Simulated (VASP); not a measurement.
Output of a VASP run:

OSZICAR:
```
       N       E                     dE             d eps       ncg     rms          rms(c)
DAV:   1    -0.149552503336E+02   -0.14955E+02   -0.45088E-01  1051   0.766E+00    0.131E+00
DAV:   2    -0.149281735388E+02    0.27077E-01   -0.76645E-02  1008   0.311E+00    0.245E-01
DAV:   3    -0.149320502382E+02   -0.38767E-02   -0.23119E-02  1018   0.140E+00    0.411E-01
DAV:   4    -0.149313546055E+02    0.69563E-03   -0.17437E-03   934   0.478E-01    0.158E-01
DAV:   5    -0.149313715123E+02   -0.16907E-04   -0.82907E-04   972   0.245E-01    0.490E-02
DAV:   6    -0.149313439239E+02    0.27588E-04   -0.35313E-05  1031   0.825E-02    0.333E-02
DAV:   7    -0.149313398394E+02    0.40844E-05   -0.29581E-05  1029   0.535E-02    0.298E-02
DAV:   8    -0.149313393136E+02    0.52583E-06   -0.21794E-06   637   0.186E-02
   1 F= -.14931339E+02 E0= -.14931339E+02  d E =-.885619E-17
       N       E                     dE             ncg
```

**OUTCAR**
```
------------------------ aborting loop because EDIFF is reached ----------------------------------------
  FORCE on cell =-STRESS in cart. coord.  units (eV):
  Direction    XX          YY          ZZ          XY          YZ          ZX
  --------------------------------------------------------------------------------------
  Total        0.1792259      0.1792259      0.1792259      0.0000000      0.0000000     -0.0000000
  in kB        9.3125192      9.3125192      9.3125192      0.0000000      0.0000000     -0.0000000
  external PRESSURE =       9.3125192 kB  Pullay stress =       0.0000000 kB
  volume of cell :       30.84
      direct lattice vectors                 reciprocal lattice vectors
     0.000000000  2.488884237  2.488884237    -0.200893233  0.200893233  0.200893233
     2.488884237  0.000000000  2.488884237     0.200893233 -0.200893233  0.200893233
     2.488884237  2.488884237  0.000000000     0.200893233  0.200893233 -0.200893233
  FREE ENERGIE OF THE ION-ELECTRON SYSTEM (eV)
  ---------------------------------------------------
  free  energy   TOTEN  =       -14.9313393136 eV

  energy  without entropy=      -14.9313393136  energy(sigma->0) =      -14.93133931

  exchange ACFDT corr.  =         0.00000000  see jH, gK, PRB 81, 115126
```
(Selected blocks of OUTCAR.)

### POSCAR
```
EuO
1
    0.0000000000     2.4888842370     2.4888842370
    2.4888842370     0.0000000000     2.4888842370
    2.4888842370     2.4888842370     0.0000000000
Eu O
1 1
Direct
  0.0000000000   0.0000000000   0.0000000000
  0.5000000000   0.5000000000   0.5000000000
```

### Question
Reconstruct the remaining input files.

### Answer
One answer among several that fit: the input of the run itself, B3LYP hybrid, plane waves, VASP's PBE PAW potentials (set 64).

File KPOINTS:
```
Automatic mesh
0
Gamma
8 8 8
0 0 0
```

INCAR:
```
AEXX = 0.2
AGGAC = 0.81
AGGAX = 0.72
ALDAC = 0.19
ALGO = Normal
EDIFF = 1E-6
ENCUT = 520
GGA = B3
HFRCUT = -1
ISIF = 2
ISMEAR = 0
ISYM = 3
LASPH = T
LCHARG = F
LHFCALC = T
LMAXMIX = 6
LREAL = F
LWAVE = F
NELM = 60
PREC = Accurate
PRECFOCK = Fast
SIGMA = 0.05
SYSTEM = EuO
```

**KPOINTS_OPT**
```
named points and PBE's band edges
7
Reciprocal
  0.000000   0.000000   0.000000 1 ! GAMMA
  0.500000   0.000000   0.500000 1 ! X
  0.500000   0.500000   0.500000 1 ! L
  0.500000   0.250000   0.750000 1 ! W
  0.375000   0.375000   0.750000 1 ! K
  0.625000   0.250000   0.625000 1 ! U
  0.464290   0.000000   0.464290 1 ! near an edge
```

POTCAR, in this order: Eu_2 O (PBE.64 set). Program: vasp_std. Read from the step before: WAVECAR.

The 4f electrons are frozen in the core of the lanthanide potential, so 4f levels, which can set the real gap, and their magnetism are missing.

The compound is EuO in the rock salt structure. It was relaxed first, which changed the volume by -9 %.
